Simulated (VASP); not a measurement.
```xyz
4
Lattice="3.6707 0.0000 0.0000 0.0000 3.7603 0.0000 0.0000 0.0000 3.8411" Properties=species:S:1:pos:R:3 pbc="T T T"
Cu     0.0000     1.8801     1.9206
Cu     1.8354     0.0000     1.9206
Cu     1.8354     1.8801     0.0000
Au     0.0754     0.0000     0.0000
```

The numbers are results of PBE GGA, VASP's PBE PAW potentials (set 64) (plane waves; VASP 6.6.1), not measurements. Settings: 400 eV cut-off, 8×7×7 Γ-centred mesh, first-order Methfessel-Paxton smearing of 0.10 eV, potentials Cu Au.

Unless said otherwise, spin-orbit coupling is left out, though it shifts the bands of the heavy elements here.

Predict the energy per atom (σ→0), pressure, band gap (on the k-mesh) with the smallest direct gap where there is one.

```json
{
  "band gap (on the k-mesh)": "none (metal, semimetal or under 0.01 eV)",
  "energy per atom (σ→0)": "-3.636 eV/atom",
  "pressure": "2.94 GPa"
}
```

Only differences to runs with the same potentials and settings are physical.

The compound is Cu3Au in the L1_2 structure. The cell was not relaxed at this level, atoms are displaced from their ideal sites.
